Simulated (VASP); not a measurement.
# Mg2CuO2F (R-3m) in VASP: further runs

Runs on Mg2CuO2F. Level: PBEsol. Tasks: single point, relaxation of cell and atoms.

All numbers are computed with VASP 6.6.1; they aren't measurements. Logs are shortened: lines on timing, memory, paths and dates and some standing lists are left out, and cuts for length are marked.

## (1) The cell of the first run

It takes space group R-3m (No. 166, trigonal). Conventional cell: a = 3.257 Å, b = 3.257 Å, c = 21.820 Å, α = 90.00°, β = 90.00°, γ = 120.00°. Within 2.7 Å of Mg (site symmetry 3m) lie 3 O at 1.96 Å and 3 F at 2.54 Å and 3 Cu at 2.69 Å. Cu (site symmetry -3m) has 2 O at 1.37 Å within 1.8 Å. Within 3.4 Å of F (site symmetry -3m) lie 6 Mg at 2.54 Å and 6 O at 2.94 Å and 6 F at 3.26 Å. Within 1.8 Å of O (site symmetry 3m) lie 1 Cu at 1.37 Å.

## (2) Single point, PBEsol

Contents of INCAR:

```
PREC = Accurate
ENCUT = 520
EDIFF = 1E-7
ISMEAR = 0
SIGMA = 0.1
LREAL = F
LASPH = T
NELM = 80
ALGO = Normal
ISIF = 2
LWAVE = F
LCHARG = F
GGA = PS
NBANDS = 26
```

Contents of KPOINTS:

```
regular mesh
0
Gamma
  6 6 6
```

Contents of POSCAR:

```
Mg2CuO2F
1.0
    1.6282800000      0.9400900000      7.2733000000
   -1.6282800000      0.9400900000      7.2733000000
    0.0000000000     -1.8801800000      7.2733000000
Mg Cu F O
2 1 1 2
Direct
    0.2550000000      0.2550000000      0.2550000000
    0.7450000000      0.7450000000      0.7450000000
    0.5000000000      0.5000000000      0.5000000000
    0.0000000000      0.0000000000      0.0000000000
    0.4370000000      0.4370000000      0.4370000000
    0.5630000000      0.5630000000      0.5630000000
```

Potentials or basis: VASP PAW PBE potentials, release 64 (Mg, Cu, F, O).

On the command line:

```console
$ cat potpaw_PBE.64/Mg/POTCAR potpaw_PBE.64/Cu/POTCAR potpaw_PBE.64/F/POTCAR potpaw_PBE.64/O/POTCAR > POTCAR
$ mpirun -np 1 vasp_std > vasp.out
```

OUTCAR:

```text
PREC = Accurate
   ENCUT = 520
   EDIFF = 1E-7
   ISMEAR = 0
   LREAL = F
   LASPH = T
   NELM = 80
   ISIF = 2
   GGA = PS

 ion  position               nearest neighbor table
   1  0.255  0.255  0.255-   6 1.96   6 1.96   6 1.96   4 2.54   4 2.54   4 2.54   3 2.69   3 2.69
                             3 2.69
   2  0.745  0.745  0.745-   5 1.96   5 1.96   5 1.96   4 2.54   4 2.54   4 2.54   3 2.69   3 2.69
                             3 2.69
   3  0.500  0.500  0.500-   5 1.37   6 1.37   1 2.69   1 2.69   2 2.69   2 2.69   1 2.69   2 2.69

   4  0.000  0.000  0.000-   2 2.54   2 2.54   1 2.54   1 2.54   2 2.54   1 2.54
   5  0.437  0.437  0.437-   3 1.37   2 1.96   2 1.96   2 1.96
   6  0.563  0.563  0.563-   3 1.37   1 1.96   1 1.96   1 1.96

  LATTYP: Found a trigonal (rhomboedric) cell.
 ALAT       =     7.5123869613
 COS(alpha) =     0.9060420172

  Lattice vectors:

 A1 = (   1.6282800000,   0.9400900000,   7.2733000000)
 A2 = (  -1.6282800000,   0.9400900000,   7.2733000000)
 A3 = (   0.0000000000,  -1.8801800000,   7.2733000000)

Analysis of symmetry for initial positions (statically):
=====================================================================
 Subroutine PRICEL returns:
 Original cell was already a primitive cell.

 Routine SETGRP: Setting up the symmetry group for a
 trigonal (rhombohedral) supercell.

 Subroutine GETGRP returns: Found 12 space group operations
 (whereof 12 operations were pure point group operations)
 out of a pool of 12 trial point group operations.

The static configuration has the point symmetry D_3d.

Analysis of symmetry for dynamics (positions and initial velocities):
=====================================================================
 Subroutine PRICEL returns:
 Original cell was already a primitive cell.

 Routine SETGRP: Setting up the symmetry group for a
 trigonal (rhombohedral) supercell.

 Subroutine GETGRP returns: Found 12 space group operations
 (whereof 12 operations were pure point group operations)
 out of a pool of 12 trial point group operations.

The dynamic configuration has the point symmetry D_3d.

 Subroutine INISYM returns: Found 12 space group operations
 (whereof 12 operations are pure point group operations),
 and found     1 'primitive' translations

----------------------------------------------------------------------------------------

                                     Primitive cell
[... 101 lines left out ...]
   EDIFFG = 0.1E-05   stopping-criterion for IOM
   NSW    =      0    number of steps for IOM
   IBRION =     -1    ionic relax: 0-MD 1-quasi-New 2-CG
   NFREE  =      0    steps in history (QN), initial steepest desc. (CG)
   ISIF   =      2    stress and relaxation
   ISYM   =      2    0-nonsym 1-usesym 2-fastsym
   POTIM  = 0.5000    time-step for ionic-motion
   TEBEG  =    0.0;   TEEND  =   0.0 temperature during run
   PSTRESS=    0.0 pullay stress
   NELECT =      34.0000    total number of electrons
   NUPDOWN=      -1.0000    fix difference up-down
   EMIN   =  10.00;   EMAX   =-10.00  energy-range for DOS
   EFERMI =   0.00;   METHOD = LEGACY
   ISMEAR =     0;   SIGMA  =   0.10  broadening in eV -4-tet -1-fermi 0-gaus
   EFERMI_NEDOS =   21; number of points for ismear=-14 and -15
   IALGO  =     38    algorithm
   IMIX   =      4    mixing-type and parameters
     AMIX     =   0.40;   BMIX     =  1.00
     AMIX_MAG =   1.60;   BMIX_MAG =  1.00
  volume/ion in A,a.u.               =      11.13        75.13
  Fermi-wavevector in a.u.,A,eV,Ry     =   1.307096  2.470053 23.245542  1.708499
  Thomas-Fermi vector in A             =   2.437853
   LORBIT       =      0    0 simple, 1 ext, 2 COOP (PROOUT), +10 PAW based schemes
   GGA     = PS    functional components
   LHFCALC =     F    Hartree Fock is set to
   AEXX    =    0.0000 exact exchange contribution
   IVDW    =     0    specifies the selected vdW correction
   LEPSILON=     F    determine dielectric tensor
   LRPA    =     F    only Hartree local field effects (RPA)
 non-spin polarized calculation
 Gauss-broadening in eV      SIGMA  =   0.10
  energy-cutoff  :      520.00
  volume of cell :       66.80
 maximum number of plane-waves:      1822
   NGX = 27   NGY = 27   NGZ = 27

 number of electron      34.0000004 magnetization

 Free energy of the ion-electron system (eV)
  ---------------------------------------------------
  ext. energy  EPLUGINS =         0.00000000
  ---------------------------------------------------
  free energy    TOTEN  =       -24.78045861 eV

  energy without entropy =      -24.78045861  energy(sigma->0) =      -24.78045861

 E-fermi :   5.1175     XC(G=0): -10.5332

 val. band max:        4.6294912734   @ k =   0.5000   0.5000   0.5000
 cond. band min:       6.0563237399   @ k =   0.0000   0.0000   0.0000
 fundamental gap:      1.4268324666
 Fermi energy:         5.1174899241

 k-point     1 :       0.0000    0.0000    0.0000
  band No.  band energies     occupation
      1     -19.0259      2.00000
      2     -16.9092      2.00000
      3     -15.1794      2.00000
      4      -4.2135      2.00000
      5      -2.8714      2.00000
      6      -2.8714      2.00000
[... 685 lines left out ...]
     25      14.9111      0.00000
     26      15.9906      0.00000

 [... further k-points ...]

------------------------ aborting loop because EDIFF is reached ----------------------------------------

  FORCE on cell =-STRESS in cart. coord.  units (eV):
  Direction    XX          YY          ZZ          XY          YZ          ZX
  --------------------------------------------------------------------------------------
  -------------------------------------------------------------------------------------
  Total        0.9675416      0.9675460     77.8275568      0.0000000     -0.0000000      0.0000000
  in kB       23.2059299     23.2060337   1866.6491907      0.0000000     -0.0000000      0.0000000
  external PRESSURE =     637.6870514 kB  Pullay stress =       0.0000000 kB

 VOLUME and BASIS-vectors are now :
 -----------------------------------------------------------------------------
  energy-cutoff  :      520.00
  volume of cell :       66.80
      direct lattice vectors                 reciprocal lattice vectors
     1.628280000  0.940090000  7.273300000     0.307072494  0.177287990  0.045829724
    -1.628280000  0.940090000  7.273300000    -0.307072494  0.177287990  0.045829724
     0.000000000 -1.880180000  7.273300000     0.000000000 -0.354575980  0.045829724

 POSITION                                       TOTAL-FORCE (eV/Angst)
 -----------------------------------------------------------------------------------
      0.00000      0.00000      5.56407        -0.000000      0.000000      1.659163
      0.00000      0.00000     16.25583        -0.000000     -0.000000     -1.659163
      0.00000      0.00000     10.90995         0.000000     -0.000000      0.000000
      0.00000      0.00000      0.00000        -0.000000     -0.000000      0.000000
      0.00000      0.00000      9.53530        -0.000000      0.000000    -27.650123
      0.00000      0.00000     12.28460        -0.000000     -0.000000     27.650123
 -----------------------------------------------------------------------------------
    total drift:                               -0.000000      0.000000      0.000000

  FREE ENERGIE OF THE ION-ELECTRON SYSTEM (eV)
  ---------------------------------------------------
  free  energy   TOTEN  =       -24.7804586144 eV

  energy  without entropy=      -24.7804586144  energy(sigma->0) =      -24.78045861
```

OSZICAR:

```text
N       E                     dE             d eps       ncg     rms          rms(c)
DAV:   1     0.293353510023E+03    0.29335E+03   -0.15717E+04  1696   0.148E+03
DAV:   2     0.460686911625E+01   -0.28875E+03   -0.25961E+03  1772   0.358E+02
DAV:   3    -0.306396563311E+02   -0.35247E+02   -0.34338E+02  2066   0.131E+02
DAV:   4    -0.316846453861E+02   -0.10450E+01   -0.10418E+01  2032   0.231E+01
DAV:   5    -0.317069999592E+02   -0.22355E-01   -0.22339E-01  2168   0.349E+00    0.171E+01
DAV:   6    -0.254655258749E+02    0.62415E+01   -0.25062E+01  2178   0.108E+02    0.487E+00
DAV:   7    -0.249817289988E+02    0.48380E+00   -0.72730E+00  2440   0.771E+01    0.439E+00
DAV:   8    -0.248665819303E+02    0.11515E+00   -0.48702E-01  2560   0.121E+01    0.262E+00
DAV:   9    -0.247795133923E+02    0.87069E-01   -0.97258E-02  2620   0.736E+00    0.247E-01
DAV:  10    -0.247802900719E+02   -0.77668E-03   -0.14001E-02  2076   0.114E+00    0.125E-01
DAV:  11    -0.247804114278E+02   -0.12136E-03   -0.41563E-04  2540   0.328E-01    0.646E-02
DAV:  12    -0.247804629836E+02   -0.51556E-04   -0.27732E-04  2384   0.159E-01    0.162E-02
DAV:  13    -0.247804587046E+02    0.42790E-05   -0.20003E-05  2638   0.506E-02    0.783E-03
DAV:  14    -0.247804590320E+02   -0.32735E-06   -0.52658E-06  2076   0.171E-02    0.586E-03
DAV:  15    -0.247804585326E+02    0.49935E-06   -0.19517E-06  2340   0.137E-02    0.130E-03
DAV:  16    -0.247804586144E+02   -0.81773E-07   -0.19366E-07  1596   0.330E-03
   1 F= -.24780459E+02 E0= -.24780459E+02  d E =-.857032E-13
```

Wall time 2.9 min (1 thread of AMD EPYC 9R45 (Zen 5), shared host); peak memory 0.41 GiB.

Results:

* Free energy: -24.7805 eV
* Pressure: 63.8 GPa
* Largest force: 27.650 eV/Å
* Band gap on the k mesh: 1.43 eV (least direct gap 1.44 eV)

Forces in eV/Å, atoms in the order of the input:
```
Mg    0.000   0.000   1.659
Mg    0.000   0.000  -1.659
Cu    0.000   0.000   0.000
F     0.000   0.000   0.000
O     0.000   0.000 -27.650
O     0.000   0.000  27.650
```

Stress tensor (GPa, compression positive):
```
  2.32   0.00   0.00
  0.00   2.32   0.00
  0.00   0.00 186.66
```

Levels at points of the mesh, in eV from the valence-band top:
```csv
k point,band 15,band 16,band 17,band 18,band 19,band 20
"(0.00, 0.00, 0.00)",-3.15,-0.02,-0.02,1.43,3.93,6.29
"(0.50, 0.00, 0.00)",-1.13,-0.73,-0.10,2.72,5.48,5.73
"(0.50, 0.50, 0.00)",-1.18,-0.99,-0.13,2.85,5.44,6.11
"(0.50, 0.50, 0.50)",-3.15,0.00,0.00,1.92,4.40,5.02
```

Caveat: atoms lie so close that the PAW spheres overlap strongly, which falsifies energies and pressures; the stress differs along the axes, from 2 to 187 GPa; the PAW data sets were made with another functional, which shifts forces and pressure a little. A k mesh can miss the band edges.

(Part 1 of 2 ends here.)
